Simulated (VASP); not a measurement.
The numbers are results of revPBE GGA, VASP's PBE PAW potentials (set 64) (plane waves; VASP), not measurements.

VASP ran on this input.

**KPOINTS**
```
Automatic mesh
0
Gamma
9 9 9
0 0 0
```

**INCAR**
```
# general
SYSTEM  =  Be2C
PREC    =  Accurate
ENCUT   =  520
LREAL   =  F
LASPH   =  T

# electronic loop
EDIFF   =  1E-7
NELM    =  100
ALGO    =  Normal   # blocked Davidson

# smearing
ISMEAR  =  0
SIGMA   =  0.05   # width (eV)

# functional
GGA     =  RE

# ions
ISIF    =  2   # forces and stress, cell fixed

# output
LWAVE   =  F
LCHARG  =  F
```

**POSCAR**
```
Be2C
2.1566060
  0.0000000000   0.9999998966   0.9999998966
  0.9999998966   0.0000000000   0.9999998966
  0.9999998966   0.9999998966   0.0000000000
Be C
2 1
Direct
  0.2500000000   0.2500000000   0.2500000000
  0.7500000000   0.7500000000   0.7500000000
  0.0000000000   0.0000000000   0.0000000000
```

POTCAR, in this order: Be C (PBE.64 set). Program: vasp_std.

Q: Estimate the energy per atom (σ→0), pressure.

A: 
- energy per atom (σ→0) = -534.0 kJ/mol-atom
- pressure = 5.93 GPa

### OSZICAR
```
...
DAV:   7    -0.166076834485E+02    0.46697E-01   -0.17910E-01   824   0.338E+00    0.131E+00
DAV:   8    -0.166039967849E+02    0.36867E-02   -0.87873E-03   568   0.151E+00    0.164E-01
DAV:   9    -0.166040482896E+02   -0.51505E-04   -0.44402E-05   904   0.655E-02    0.133E-01
DAV:  10    -0.166041344837E+02   -0.86194E-04   -0.22965E-04   648   0.122E-01    0.185E-02
DAV:  11    -0.166041275488E+02    0.69348E-05   -0.47378E-05   656   0.406E-02    0.334E-03
DAV:  12    -0.166041277095E+02   -0.16071E-06   -0.11298E-06   624   0.115E-02    0.138E-03
DAV:  13    -0.166041277761E+02   -0.66603E-07   -0.24726E-08   624   0.176E-03
   1 F= -.16604128E+02 E0= -.16604128E+02  d E =-.469567E-12
```

The compound is Be2C in the antifluorite structure. This cell is one point of a volume scan, at 0.97 of the reference volume.
